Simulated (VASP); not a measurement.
Calculation: PBE GGA, VASP's PBE PAW potentials (set 64) (plane waves; VASP 6.6.1).

VASP input:

### INCAR
```
ALGO = Normal
EDIFF = 1E-7
ENCUT = 600
GGA = PE
ISIF = 2
ISMEAR = 1
LASPH = T
LCHARG = F
LMAXMIX = 4
LREAL = F
LWAVE = F
NELM = 100
PREC = Accurate
SIGMA = 0.1
SYSTEM = TiN
```

File KPOINTS:
```
Automatic mesh
0
gamma
  14 14 14
0 0 0
```

File POSCAR:
```
TiN
3.0043470
  0.0000000000   0.7071067699   0.7071067699
  0.7071067699   0.0000000000   0.7071067699
  0.7071067699   0.7071067699   0.0000000000
Ti N
1 1
direct
  0.0000000000   0.0000000000   0.0000000000
  0.5000000000   0.5000000000   0.5000000000
```

POTCAR, in this order: Ti_sv N (PBE.64 set). Program: vasp_std.

**Question.** What does the run give for the energy per atom (σ→0), band gap (on the k-mesh)?

**Answer.** 
```yaml
energy per atom (σ→0): -9.818 eV/atom
band gap (on the k-mesh): none (metal, semimetal or under 0.01 eV)
```

### OSZICAR
```
...
DAV:   9    -0.196428025891E+02    0.59350E-01   -0.15020E-01  2748   0.608E+00    0.120E+00
DAV:  10    -0.196370121404E+02    0.57904E-02   -0.77814E-02  2756   0.422E+00    0.500E-01
DAV:  11    -0.196357197305E+02    0.12924E-02   -0.61584E-03  2856   0.117E+00    0.151E-01
DAV:  12    -0.196355801920E+02    0.13954E-03   -0.96713E-04  3408   0.479E-01    0.347E-02
DAV:  13    -0.196355808230E+02   -0.63103E-06   -0.75813E-05  3140   0.117E-01    0.140E-02
DAV:  14    -0.196355807504E+02    0.72606E-07   -0.75179E-06  2764   0.358E-02    0.286E-03
DAV:  15    -0.196355807994E+02   -0.49007E-07   -0.43081E-07  2880   0.815E-03
   1 F= -.19635581E+02 E0= -.19635459E+02  d E =-.366082E-03
```

The compound is TiN in the rock salt structure. It was relaxed first. The electron count is odd and the run is not spin-polarised, which forces a metal.
